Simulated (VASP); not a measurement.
Level of theory: PBE GGA with D3 dispersion (Becke-Johnson damping), VASP's PBE PAW potentials (set 64) (plane waves; VASP 6.6.1).

VASP input:

**INCAR**
```
ALGO = Normal
EDIFF = 1E-7
ENCUT = 520
GGA = PE
ICHARG = 11
ISMEAR = 0
IVDW = 12
LASPH = .TRUE.
LCHARG = .FALSE.
LORBIT = 11
LREAL = .FALSE.
LWAVE = .FALSE.
NELM = 100
PREC = Accurate
SIGMA = 0.05
SYSTEM = K
```

KPOINTS:
```
k-points along high-symmetry lines
15
Line-mode
Reciprocal
  0.000000   0.000000   0.000000 ! GAMMA
  0.500000  -0.500000   0.500000 ! H

  0.500000  -0.500000   0.500000 ! H
  0.000000  -0.000000   0.500000 ! N

  0.000000  -0.000000   0.500000 ! N
  0.000000   0.000000   0.000000 ! GAMMA

  0.000000   0.000000   0.000000 ! GAMMA
  0.250000   0.250000   0.250000 ! P

  0.250000   0.250000   0.250000 ! P
  0.500000  -0.500000   0.500000 ! H

  0.250000   0.250000   0.250000 ! P
  0.000000  -0.000000   0.500000 ! N
```

### POSCAR
```
K
1
   -2.5798808022     2.5798808022     2.5798808022
    2.5798808022    -2.5798808022     2.5798808022
    2.5798808022     2.5798808022    -2.5798808022
K
1
Direct
  0.0000000000   0.0000000000   0.0000000000
```

POTCAR, in this order: K_sv (PBE.64 set). Program: vasp_std. Read from the step before: CHGCAR.

The resulting files:

**OSZICAR**
```
       N       E                     dE             d eps       ncg     rms          rms(c)
DAV:   1     0.488412137409E+02    0.48841E+02   -0.37993E+03  1440   0.877E+02
DAV:   2     0.361913884696E+00   -0.48479E+02   -0.48120E+02  1456   0.218E+02
DAV:   3    -0.113305996840E+01   -0.14950E+01   -0.14847E+01  2376   0.353E+01
DAV:   4    -0.116018902393E+01   -0.27129E-01   -0.27125E-01  2144   0.369E+00
DAV:   5    -0.116066703667E+01   -0.47801E-03   -0.47800E-03  2392   0.277E-01
DAV:   6    -0.116066990390E+01   -0.28672E-05   -0.28672E-05  2272   0.169E-02
DAV:   7    -0.116066990882E+01   -0.49209E-08   -0.49044E-08  2488   0.970E-04
   1 F= -.12823136E+01 E0= -.12817925E+01  d E =-.104209E-02
```

OUTCAR:
```
 val. band max:        0.5551234848   @ k =   0.0536   0.0536   0.4464

 cond. band min:       0.6139735488   @ k =   0.0714   0.0714   0.4286



 k-point     1 :       0.0000    0.0000    0.0000
  band No.  band energies     occupation
      1     -32.0579      2.00000
      2     -15.5019      2.00000
      3     -15.5019      2.00000
      4     -15.5019      2.00000
      5      -2.2189      2.00000
      6       4.3964      0.00000
      7       4.3964      0.00000
      8       4.3965      0.00000

 k-point     2 :       0.0357   -0.0357    0.0357
  band No.  band energies     occupation
      1     -32.0578      2.00000
      2     -15.5034      2.00000
      3     -15.5027      2.00000
      4     -15.5027      2.00000
      5      -2.1853      2.00000
      6       4.3588      0.00000
      7       4.3590      0.00000
      8       4.4164      0.00000

 k-point     3 :       0.0714   -0.0714    0.0714
  band No.  band energies     occupation
      1     -32.0574      2.00000
      2     -15.5076      2.00000
      3     -15.5048      2.00000
      4     -15.5048      2.00000
      5      -2.0848      2.00000
      6       4.2579      0.00000
      7       4.2579      0.00000
      8       4.4757      0.00000

 k-point     4 :       0.1071   -0.1071    0.1071
  band No.  band energies     occupation
      1     -32.0567      2.00000
      2     -15.5141      2.00000
      3     -15.5083      2.00000
      4     -15.5083      2.00000
      5      -1.9194      2.00000
      6       4.1203      0.00000
      7       4.1206      0.00000
      8       4.5323      0.00000

 k-point     5 :       0.1429   -0.1429    0.1429
  band No.  band energies     occupation
      1     -32.0558      2.00000
      2     -15.5221      2.00000
      3     -15.5129      2.00000
      4     -15.5129      2.00000
      5      -1.6919      2.00000
      6       3.9734      0.00000
      7       3.9735      0.00000
      8       4.1038      0.00000
...
```

The density is held fixed in this step, so its total energy and stress have no physical meaning. K is a metal: the printed band edges are only the nearest sampled levels of a partly filled band, not a gap. The Fermi level and occupations here come from the k-points of the band path alone, so they should be taken from a run on a uniform mesh instead.

The compound is K in the bcc structure. It was relaxed first, which changed the volume by -7 %.
